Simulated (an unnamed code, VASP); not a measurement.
# Cross-check of Pd (linear Pd chain) between VASP and the unnamed code

One calculation is typed for both programs; each brings its own data sets. How far apart do they land? The structure shown is the end of the unnamed-code relaxation below.

Main program and level: unnamed code; plane waves, with VASP 6.6.1 beside it; LDA.

### 1. Set-up

The cell holds 1 atom: 1 Pd. Cell: a = 7.500 Å, b = 7.500 Å, c = 2.323 Å, α = 90.0°, β = 90.0°, γ = 90.0°. Vacuum lies along a and b. The structure's axis is c.

### 2. The unnamed code: relaxation, LDA

The unnamed code runs on its default PAW (the set named soft_2) files.

This run makes the geometry at which the two programs are then compared.

Contents of input.yaml:

```yaml
crystal:
  lattice:
    - [7.5, 0.0, 0.0]
    - [0.0, 7.5, 0.0]
    - [0.0, 0.0, 2.5854]
  atoms:
    - { symbol: Pd, position: [0.5, 0.5, 0.0], spin: 0.6 }
magnetization:
  spin_polarized: true
kpoints:
  mp_grid: { grid: [1, 1, 31] }
scf:
  occupations: { method: fermi_dirac, width: 0.05 }
hamiltonian:
  xc: lda
relax:
  cell: { fix: [a, b, alpha, beta, gamma] }
  max_steps: 60
```

Run with:

```console
$ dft run input.yaml --threads 4 --pin off --max-ram 8192MiB --backend cpu --events-out ev --progress --plain --runs-dir out
```

Numbers of over 12 decimals in the logs are rounded to 6 here.

The log of the run:

```text
Engine: dft, x86_64-unknown-linux-gnu
Pseudopotentials: kind: paw
Pseudopotential: Pd, paw, valence charge 18, recommended cutoff 420 eV (normal), Pd.paw
Functional definition: SPW92
  exchange = slater_x
  correlation = pw_c
Crystal: 1 atoms, lattice volume = 145.429 Å³
Basis set: ecut = 420 eV, 2857 PW (Γ)
Bands: 14, of which v1, the nominal top of the filled ones, is band 9 counted from 1 (8 counted from 0)
Symmetry: 16 space group operations
Space group: P4/mmm (ITA 123), of the structure as read, at distance tolerance 5.3e-5 Å
Magnetic group: BNS 123.339 (UNI 999), of the structure as read, at distance tolerance 5.3e-5 Å
k-points: 16 of 31
Non-local potential: Pd, projectors of the file, l = 0: 2, l = 1: 2, l = 2: 2, l = 3: 1
PAW form: soft (Blöchl's): semilocal exchange-correlation on the pseudo side does not see the compensation charge
PAW frozen core: Pd, regenerated for the run's functional, and the local potential with it (the file was generated under x = pbe(κ = 0.804, μ = 0.219515), c = pbe(β = 0.066725))
PAW one-centre angular grid: Pd, 590 points (default); XC on 64 Gauss nodes
Initial density: superposition of atomic densities (neutral atoms: chi_scale 0, normalization atom)
Starting moments: Σ|m| = 0.6 μB on 1 of 1 site
Initial wavefunctions: pseudopotential atomic-orbital guess
Functional: x = slater, c = lda
SCF iter   1: F=—  HF=-6842.324125 eV  |F-HF|=—  |Δ(HF+E_count)|=         —  Δρ=3.59e-2 (↑3.59e-2 ↓2.61e-2)  dr2=6.79e0  dr2_m=8.23e-2  M=0.332 μB ∫|m|=0.336 μB  β_m=0.30  ethr=3.10e-3  ⟨swp⟩=4.8  Hψ=2263  notcnv=0
preconditioner: auto → LDOS  [metal: Δε(μ)=0.075 eV  Ē_g=5.472 eV  σ=0.050 eV  W_gap=0.36  n_scr=20 (ndim 8)  ℏωp=9.7 eV  f_vac=0.746  D(μ)=2.45/eV (n_scr^D=12)]
spin=Collinear: LDOS preconditioning applied to the charge; magnetization (m = ρ↑ − ρ↓) channel mixes plain (no charge-response kernel on spin).
SCF iter   2: F=—  HF=-6841.509177 eV  |F-HF|=—  |Δ(HF+E_count)|=   8.15e-1  Δρ=1.89e-2 (↑1.89e-2 ↓1.62e-2)  dr2=2.16e0  dr2_m=3.09e-2  M=0.386 μB ∫|m|=0.387 μB  β_m=0.30  ethr=3.10e-3  ⟨swp⟩=2.1  Hψ=1020  notcnv=0  defer=8
SCF iter   3: F=—  HF=-6841.146050 eV  |F-HF|=—  |Δ(HF+E_count)|=   3.63e-1  Δρ=8.03e-3 (↑4.85e-3 ↓8.03e-3)  dr2=1.54e-1  dr2_m=1.26e-2  M=0.478 μB ∫|m|=0.478 μB  β_m=0.30  ethr=3.10e-3  ⟨swp⟩=2.2  Hψ=758  notcnv=0  defer=8
SCF iter   4: F=—  HF=-6841.138537 eV  |F-HF|=—  |Δ(HF+E_count)|=   7.51e-3  Δρ=3.87e-3 (↑3.87e-3 ↓2.99e-3)  dr2=4.69e-2  dr2_m=7.19e-3  M=0.496 μB ∫|m|=0.497 μB  β_m=1.00  ethr=8.54e-4  ⟨swp⟩=3.2  Hψ=1004  notcnv=0  defer=8
SCF iter   5: F=—  HF=-6841.134622 eV  |F-HF|=—  |Δ(HF+E_count)|=   3.91e-3  Δρ=2.27e-3 (↑2.27e-3 ↓1.42e-3)  dr2=6.06e-3  dr2_m=1.76e-3  M=0.554 μB ∫|m|=0.554 μB  β_m=1.00  ethr=2.60e-4  ⟨swp⟩=2.6  Hψ=808  notcnv=0  defer=12
SCF iter   6: F=—  HF=-6841.137289 eV  |F-HF|=—  |Δ(HF+E_count)|=   2.67e-3  Δρ=1.21e-3 (↑4.91e-4 ↓1.21e-3)  dr2=1.28e-3  dr2_m=7.45e-4  M=0.592 μB ∫|m|=0.592 μB  β_m=1.00  ethr=3.36e-5  ⟨swp⟩=2.7  Hψ=794  notcnv=0  defer=12
SCF iter   7: F=—  HF=-6841.137942 eV  |F-HF|=—  |Δ(HF+E_count)|=   6.54e-4  Δρ=6.01e-4 (↑6.01e-4 ↓5.20e-4)  dr2=1.22e-4  dr2_m=3.92e-4  M=0.619 μB ∫|m|=0.619 μB  β_m=1.00  ethr=7.10e-6  ⟨swp⟩=2.6  Hψ=692  notcnv=0  defer=12
SCF iter   8: F=—  HF=-6841.138501 eV  |F-HF|=—  |Δ(HF+E_count)|=   5.59e-4  Δρ=3.81e-4 (↑3.79e-4 ↓3.81e-4)  dr2=6.21e-6  dr2_m=1.88e-4  M=0.637 μB ∫|m|=0.637 μB  β_m=0.30  ethr=6.79e-7  ⟨swp⟩=2.2  Hψ=620  notcnv=0  defer=12
Mixer restart at iter 8: flushing history
spin-set hold released at iteration 8 (site moments contracting): the magnetisation degrees of freedom join the quasi-Newton model from the next iteration; the mixer history was flushed
SCF iter   9: F=—  HF=-6841.139048 eV  |F-HF|=—  |Δ(HF+E_count)|=   5.47e-4  Δρ=4.21e-4 (↑4.12e-4 ↓4.21e-4)  dr2=3.13e-6  dr2_m=2.29e-4  M=0.644 μB ∫|m|=0.644 μB  β_m=0.49  ethr=3.45e-8  ⟨swp⟩=2.0  Hψ=706  notcnv=0  defer=12
SCF iter  10: F=—  HF=-6841.139765 eV  |F-HF|=—  |Δ(HF+E_count)|=   7.17e-4  Δρ=3.31e-4 (↑3.14e-4 ↓3.31e-4)  dr2=1.37e-6  dr2_m=1.38e-4  M=0.665 μB ∫|m|=0.665 μB  β_m=0.82  ethr=1.74e-8  ⟨swp⟩=2.8  Hψ=835  notcnv=0  defer=12
SCF iter  11: F=—  HF=-6841.139851 eV  |F-HF|=—  |Δ(HF+E_count)|=   8.61e-5  Δρ=2.98e-5 (↑2.98e-5 ↓1.63e-5)  dr2=3.56e-6  dr2_m=1.34e-7  M=0.681 μB ∫|m|=0.682 μB  β_m=0.80  ethr=7.61e-9  ⟨swp⟩=2.9  Hψ=816  notcnv=0  defer=12
SCF iter  12: F=—  HF=-6841.139851 eV  |F-HF|=—  |Δ(HF+E_count)|=   2.78e-7  Δρ=1.97e-5 (↑9.83e-6 ↓1.97e-5)  dr2=8.06e-7  dr2_m=5.82e-8  M=0.681 μB ∫|m|=0.681 μB  β_m=0.67  ethr=7.61e-9  ⟨swp⟩=2.0  Hψ=701  notcnv=0  defer=12
SCF iter  13: F=—  HF=-6841.139851 eV  |F-HF|=—  |Δ(HF+E_count)|=   8.85e-8  Δρ=5.37e-6 (↑3.89e-6 ↓5.37e-6)  dr2=1.00e-7  dr2_m=1.53e-8  M=0.681 μB ∫|m|=0.681 μB  β_m=0.80  ethr=4.48e-9  ⟨swp⟩=2.3  Hψ=660  notcnv=0  defer=12
[...]
SCF 4 converged in 9 iterations: F = -6841.366648 eV  dr2 = 8.45e-12
relax step   4: F+E_penalty+E_count = -6841.36664812 eV  Δ(F+E_penalty+E_count) = -2.347e-4 eV  max|allowed force component| = 0.000e0 eV/Å  Δτ_max = 0.0000 Å  P = -0.056 GPa  Ω = 130.506 Å³  energy of the carried Pulay correction = +5.035e-4 eV  fix = [a, b, alpha, beta, gamma]  reactions: a -0.131, b -0.131 GPa  (9 SCF iters, dr2 threshold 1.00e-7 eV, accepted)
[...]
relax step   5: F+E_penalty+E_count = -6841.36669196 eV  Δ(F+E_penalty+E_count) = -4.384e-5 eV  max|allowed force component| = 0.000e0 eV/Å  Δτ_max = 0.0000 Å  P = -0.088 GPa  Ω = 130.680 Å³  energy of the carried Pulay correction = +4.975e-4 eV  fix = [a, b, alpha, beta, gamma]  reactions: a -0.131, b -0.131 GPa  (8 SCF iters, dr2 threshold 2.21e-8 eV, accepted)
[...]
relax step   6: F+E_penalty+E_count = -6841.36595083 eV  Δ(F+E_penalty+E_count) = +7.411e-4 eV  max|allowed force component| = 0.000e0 eV/Å  Δτ_max = 0.0000 Å  P = -0.086 GPa  Ω = 130.680 Å³  fix = [a, b, alpha, beta, gamma]  reactions: a -0.128, b -0.128 GPa  stress off target by 3.94e-4 GPa on what of the cell is left free  SCF on the basis re-selected at this cell (its energy is not comparable with the rows above)  (6 SCF iters)
basis re-selected at this cell: Δ(F+E_penalty+E_count) = +7.411e-4 eV, ΔP = +0.002 GPa vs the last step (what re-selecting the basis moved, of the pressure what is left beyond the Pulay correction that the steps carried, after the strain that the cell walked since its last selection, with what the two solves' SCF thresholds leave and, on support functions, any second-order correction that the steps lacked; it is no measure of the basis error at this ecutwfc). The dense FFT grid was sized anew with the basis: this SCF ran on 54×54×16 points, the steps before it on 54×54×18, so part of this shift can come from that change (see relax.cell in the input reference). [rest of the remark cut]
SCF converged after 6 iterations
Magnetization: -0.0000 μB (9.0000 up, 9.0000 down)
Absolute magnetization: 0.0000 μB (∫|ρ↑−ρ↓|, with the PAW one-centre terms)
Spin contamination: 0.0000 ħ² per cell (⟨S²⟩ above its minimum at these occupations)
Per-site moments (μB) at R_I (Å): [(-2.62689736169242e-6, 0.958318)]
Free energy (F): -6841.365951 eV
Harris-Foulkes:  -6841.365951 eV  (|F-HF|=2.73e-12)
Internal energy: -6841.345832 eV  (E = F + TS)
E sigma→0 (E₀):  -6841.355892 eV
Entropy (-TS):   -0.020119 eV (-20.119 meV/atom)
Fermi energy:    -2.920990 eV
--- Per-component energies (eV) ---
  E_band       = -533.327279
  E_kinetic    = 514.446679
  E_local      = -5832.080672  (includes V_loc(G=0)·N_el)
  E_nonlocal   = 225.119896
  E_hartree    = 2550.464491
  E_xc         = -164.265425
  E_vxc        = -206.869146  (∫ρ·V_xc dr)
  E_paw        = -3624.610331  (= ΣΔE_a)
  E_vpaw       = -334.872999  (= ΣTr[D̂ρ^β])
  E_aug_tail   = 0.000187  (compensation charges beyond the density's cutoff)
  E_ewald      = -511.101391
  E_core_change = 0.680734  (= ΣΔE_core)
  E_smearing   = -0.020119  (= −TS)
  E_closure    = 0.000000  (closes the sum)
  Σ components = -6841.365951   (vs F -6841.365951, Δ=0.00e0)
--- Forces (eV/Å), atoms counted from 1 ---
  atom   1  Pd     0.00000000     0.00000000     0.00000000
  max |Σ_I F_I| component: 2.78e-28 eV/Å
--- Stress (GPa, compression-positive) ---
       -0.128489       0.000000       0.000000
        0.000000      -0.128489       0.000000
        0.000000       0.000000       0.000394
  P = ⅓ Tr σ = -0.0855 GPa (-0.855 kbar)
--- Relaxed structure (5 steps of the walk, 5 accepted, 1 SCFs on fresh bases) ---
  F+E_penalty+E_count = -6841.36595083 eV   max|allowed force component| = 0.000e0 eV/Å   (the final SCF, on the basis selected at the relaxed cell)
  cell:  # Å, volume = 130.6797 Å³
    - [7.5, 0.0, 0.0]
    - [0.0, 7.5, 0.0]
    - [0.0, 0.0, 2.323195]
  atoms:
    - { symbol: Pd, position: [0.5, 0.5, 0.0] }
```

Elapsed: 7.8 s, on 4 threads of Intel Xeon at 2.80GHz (Skylake/Cascade Lake), shared host; peak memory 0.43 GiB.

### 3. VASP: single point, LDA

The same cell, functional (in two slightly different forms), mesh and smearing now go to VASP, with its own data sets.

Lines of VASP's logs that name or quote its potential files are left out.

Contents of INCAR:

```
SYSTEM = Pd
PREC = Accurate
ENCUT = 500
EDIFF = 1E-06
NELM = 200
ISMEAR = -1
SIGMA = 0.05
LREAL = .FALSE.
ALGO = Normal
GGA = CA
NBANDS = 11
ISPIN = 2
MAGMOM = -0
LASPH = .TRUE.
LMAXMIX = 4
LORBIT = 11
LWAVE = .FALSE.
LCHARG = .FALSE.
ISIF = 2
GGA_COMPAT = .FALSE.
```

Contents of POSCAR:

```
Pd
1.0
    7.5000000000      0.0000000000      0.0000000000
    0.0000000000      7.5000000000      0.0000000000
    0.0000000000      0.0000000000      2.3231948558
Pd
1
Direct
    0.5000000000      0.5000000000      0.0000000000
```

Contents of KPOINTS:

```
Automatic mesh
0
Gamma
1 1 31
0 0 0
```

Potentials, in the order of the species: Pd (LDA family, release 64).

Run with:

```console
$ mpirun -np 1 vasp_std
```

The log of the run:

```text
[banner, memory and clock lines left out]
running    1 mpi-ranks, on    1 nodes
 distrk:  each k-point on    1 cores,    1 groups
 distr:  one band on    1 cores,    1 groups

 POSCAR found type information on POSCAR Pd
 POSCAR found :  1 types and       1 ions
 LDA part: xc-table for (Slater(with rela. corr.)+CA(PZ))
 , standard interpolation
 POSCAR, INCAR and KPOINTS ok, starting setup
 FFT: planning ... GRIDC
 FFT: planning ... GRID_SOFT
 FFT: planning ... GRID
 WAVECAR not read
 entering main loop
       N       E                     dE             d eps       ncg     rms          rms(c)
DAV:   1     0.513891451096E+02    0.51389E+02   -0.34100E+03   704   0.634E+02
DAV:   2    -0.110021003178E+01   -0.52489E+02   -0.47585E+02   969   0.118E+02
DAV:   3    -0.335882404685E+01   -0.22586E+01   -0.22251E+01   803   0.292E+01
DAV:   4    -0.337277228671E+01   -0.13948E-01   -0.13933E-01   833   0.255E+00
DAV:   5    -0.337308226590E+01   -0.30998E-03   -0.30993E-03   863   0.395E-01    0.457E+00
DAV:   6    -0.330952329982E+01    0.63559E-01   -0.99341E-02   824   0.236E+00    0.285E+00
DAV:   7    -0.328878701990E+01    0.20736E-01   -0.43397E-02   734   0.144E+00    0.102E+00
DAV:   8    -0.328408054824E+01    0.47065E-02   -0.12457E-02   782   0.861E-01    0.194E-01
DAV:   9    -0.328408015069E+01    0.39755E-06   -0.17314E-03   764   0.261E-01    0.140E-01
DAV:  10    -0.328395145247E+01    0.12870E-03   -0.80380E-04   765   0.215E-01    0.192E-02
DAV:  11    -0.328407788145E+01   -0.12643E-03   -0.65368E-05   719   0.326E-02    0.146E-02
DAV:  12    -0.328411086729E+01   -0.32986E-04   -0.29616E-06   734   0.122E-02    0.899E-03
DAV:  13    -0.328414620461E+01   -0.35337E-04   -0.59785E-06   710   0.159E-02    0.418E-03
DAV:  14    -0.328415649155E+01   -0.10287E-04   -0.14289E-06   716   0.417E-03    0.171E-03
DAV:  15    -0.328415986549E+01   -0.33739E-05   -0.38604E-07   710   0.172E-03    0.912E-04
DAV:  16    -0.328416143100E+01   -0.15655E-05   -0.45897E-07   710   0.169E-03    0.274E-04
DAV:  17    -0.328416147575E+01   -0.44755E-07   -0.85742E-09   582   0.295E-04
   1 F= -.32841615E+01 E0= -.32739299E+01  d E =-.204631E-01  mag=     0.0000
```

Parts of OUTCAR (step 3):

```text
ion  position               nearest neighbor table
   1  0.500  0.500  0.000-

  LATTYP: Found a simple tetragonal cell.
 ALAT       =     7.5000000000
 C/A-ratio  =     0.3097593141

 Subroutine GETGRP returns: Found 16 space group operations
 (whereof 16 operations were pure point group operations)

The static configuration has the point symmetry D_4h.

 Found     16 irreducible k-points:

   k-points           NKPTS =     16   k-points in BZ     NKDIM =     16   number of bands    NBANDS=     11

   dimension x,y,z NGX =    56 NGY =   56 NGZ =   18
   dimension x,y,z NGXF=   112 NGYF=  112 NGZF=   36

   ENCUT  =  500.0 eV  36.75 Ry    6.06 a.u.  13.67 13.67  4.24*2*pi/ulx,y,z

   NELECT =      10.0000    total number of electrons

 k-points in reciprocal lattice and weights: Automatic mesh
   0.00000000  0.00000000  0.00000000       0.032
   0.00000000  0.00000000  0.03225806       0.065
   0.00000000  0.00000000  0.06451613       0.065
   0.00000000  0.00000000  0.09677419       0.065
   0.00000000  0.00000000  0.12903226       0.065
   0.00000000  0.00000000  0.16129032       0.065
   0.00000000  0.00000000  0.19354839       0.065
   0.00000000  0.00000000  0.22580645       0.065
   0.00000000  0.00000000  0.25806452       0.065
[...]
0.00000000  0.00000000  0.45161290       0.065
   0.00000000  0.00000000  0.48387097       0.065

 average (electrostatic) potential at core
       1 -83.9690

 E-fermi :  -4.0420

 spin component 1
 k-point     1 :       0.0000    0.0000    0.0000
  band No.  band energies     occupation
      1      -9.5143      1.00000
      2      -5.6613      1.00000
      3      -5.6570      1.00000
      4      -4.9284      1.00000
      5      -3.7638      0.00381
      6      -3.7638      0.00381
      7      -0.5879      0.00000
      8      -0.5879      0.00000
      9       1.3486      0.00000
    ...

 k-point     2 :       0.0000    0.0000    0.0323
  band No.  band energies     occupation
      1      -9.4565      1.00000
      2      -5.6526      1.00000
      3      -5.6483      1.00000
      4      -4.9053      1.00000
      5      -3.8409      0.01758
      6      -3.8409      0.01758
      7      -0.5192      0.00000
      8      -0.5192      0.00000
      9       1.3765      0.00000
    ...

 k-point     3 :       0.0000    0.0000    0.0645
  band No.  band energies     occupation
    ...
      2      -5.6268      1.00000
      3      -5.6227      1.00000
      4      -4.8359      1.00000
      5      -4.0536      0.55757
      6      -4.0536      0.55757
      7      -0.3288      0.00000
      8      -0.3288      0.00000
      9       1.4601      0.00000
     10       2.5617      0.00000
     11       4.5135      0.00000

 k-point     4 :       0.0000    0.0000    0.0968
  band No.  band energies     occupation
    ...
      2      -5.5848      1.00000
      3      -5.5808      1.00000
      4      -4.7197      1.00000
      5      -4.3619      0.99834
      6      -4.3619      0.99834
      7      -0.0493      0.00000
      8      -0.0493      0.00000
      9       1.5995      0.00000
     10       2.6990      0.00000
     11       4.6775      0.00000

 k-point     5 :       0.0000    0.0000    0.1290
  band No.  band energies     occupation
    ...
      2      -5.5279      1.00000
      3      -5.5242      1.00000
      4      -4.7274      1.00000
      5      -4.7274      1.00000
      6      -4.5556      0.99997
      7       0.2923      0.00000
      8       0.2923      0.00000
      9       1.7947      0.00000
     10       2.8913      0.00000
     11       4.9036      0.00000

 k-point     6 :       0.0000    0.0000    0.1613
  band No.  band energies     occupation
    ...
      2      -5.4580      1.00000
      3      -5.4547      1.00000
      4      -5.1209      1.00000
      5      -5.1209      1.00000
      6      -4.3415      0.99750
      7       0.6804      0.00000
      8       0.6804      0.00000
      9       2.0457      0.00000
     10       3.1387      0.00000
     11       5.1893      0.00000

  Total       -0.1092810     -0.1092810     -0.0797025      0.0000000      0.0000000      0.0000000
  in kB       -1.3398220     -1.3398220     -0.9771792      0.0000000      0.0000000      0.0000000
  external PRESSURE =      -1.2189411 kB  Pullay stress =       0.0000000 kB

  energy-cutoff  :      500.00
  volume of cell :      130.68
      direct lattice vectors                 reciprocal lattice vectors
     7.500000000  0.000000000  0.000000000     0.133333333  0.000000000  0.000000000
     0.000000000  7.500000000  0.000000000     0.000000000  0.133333333  0.000000000
     0.000000000  0.000000000  2.323194856     0.000000000  0.000000000  0.430441724

 POSITION                                       TOTAL-FORCE (eV/Angst)
 -----------------------------------------------------------------------------------
      3.75000      3.75000      0.00000         0.000000      0.000000      0.000000
 -----------------------------------------------------------------------------------
    total drift:                                0.000000      0.000000      0.000000

  FREE ENERGIE OF THE ION-ELECTRON SYSTEM (eV)
  ---------------------------------------------------
  free  energy   TOTEN  =        -3.2841614758 eV

  energy  without entropy=       -3.2636983827  energy(sigma->0) =       -3.27392993

 total charge
# of ion       s       p       d       tot
------------------------------------------
    1        0.486   0.187   8.587   9.259

 magnetization (x)
# of ion       s       p       d       tot
------------------------------------------
    1       -0.000  -0.000  -0.000  -0.000

[... 2 further parts left out ...]
```

### 4. Comparison

Known differences besides the potentials themselves: the two LDA forms differ slightly; the data sets hold 18 valence electrons in the unnamed code (on its default PAW (the set named soft_2) files) and 10 in VASP; the cutoff is 420 eV in the unnamed code and 500 eV in VASP; VASP's log shows a relativistic correction to its local exchange, the unnamed code's none; the unnamed code's pressure holds a Pulay correction, VASP's none. Total energies have different zeros and are not compared.

The two programs side by side:

| quantity | unnamed code | VASP | difference |
| --- | --- | --- | --- |
| pressure (GPa) | -0.09 | -0.12 | +0.04 |

### 5. What came out

```
difference in pressure (single point, LDA) : 0.036 GPa
```

**Reading.** The difference in pressure is 0.036 GPa (single point, LDA), within the 1 GPa picked in this series as the mark of a large difference. The data sets hold unlike numbers of valence electrons (18 in the unnamed code and 10 in VASP), so part of the differences may come from the potentials. Such differences can come from data sets, numerical settings and the points named under the comparisons, not from the functional's error against experiment.

[Lines on the potential files, build, host, timing and source positions are cut from VASP's logs without a mark.]

[Logs are printed without paths, hosts, clocks, repeated set-up lines and the standing remarks that a program may print on its own settings, such as how far it seeks lower states.]

[Hosts, paths, dates, database ids (printed as entryN), source tags and the programs' standing remarks are cut or masked in the printed files.]

[VASP runs that did not converge can be left out without a line of their own.]
